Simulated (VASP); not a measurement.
OSZICAR of a VASP run on Rh16S:

OSZICAR:
```
       N       E                     dE             d eps       ncg     rms          rms(c)
DAV:   1    -0.114596828827E+03   -0.11460E+03   -0.28697E-02  1848   0.680E-01    0.108E+00
DAV:   2    -0.119226082356E+03   -0.46293E+01   -0.11800E+01  2098   0.156E+01    0.220E+01
DAV:   3    -0.114589373364E+03    0.46367E+01   -0.75188E+00  2172   0.137E+01    0.159E+00
DAV:   4    -0.114589474197E+03   -0.10083E-03   -0.27607E-01  1598   0.178E+00    0.614E-01
DAV:   5    -0.114591686687E+03   -0.22125E-02   -0.38637E-02  1564   0.101E+00    0.660E-01
DAV:   6    -0.114587478280E+03    0.42084E-02   -0.11839E-02  1568   0.619E-01    0.965E-02
DAV:   7    -0.114587457891E+03    0.20389E-04   -0.10827E-03  1528   0.168E-01    0.908E-02
DAV:   8    -0.114587407942E+03    0.49949E-04   -0.36674E-04  1476   0.106E-01    0.525E-02
DAV:   9    -0.114587388728E+03    0.19214E-04   -0.93206E-05  1482   0.535E-02    0.310E-02
DAV:  10    -0.114587387819E+03    0.90844E-06   -0.30057E-05  1752   0.264E-02    0.279E-02
DAV:  11    -0.114587385192E+03    0.26269E-05   -0.27356E-05  1536   0.261E-02    0.165E-02
DAV:  12    -0.114587386616E+03   -0.14235E-05   -0.13711E-05  1552   0.242E-02    0.160E-02
DAV:  13    -0.114587383728E+03    0.28875E-05   -0.71969E-06  1342   0.178E-02    0.456E-03
DAV:  14    -0.114587384233E+03   -0.50419E-06   -0.88850E-07   678   0.331E-03
   1 F= -.11458738E+03 E0= -.11458585E+03  d E =-.461297E-02
```

Problem. Which electronic solver shows in the log?

Solution. It is blocked Davidson (ALGO = Normal, or the opening steps of other solvers). The INCAR had ALGO = Normal.

Problem. Can the final energy be trusted as converged?

Solution. Self-consistency was reached. It stopped with EDIFF = 1E-6, NELM = 100 (PBE GGA, plane waves, VASP's PBE PAW potentials (set 64)). This is a single-point run, with no relaxation in it, and the geometry is not fully relaxed: the largest force is 0.20 eV/Å. The energy is converged for these atomic positions, not that of a relaxed structure.

The cell is a thin slab with vacuum, built from Rh (fcc): (111) face, S adsorbed on top of a Rh atom.
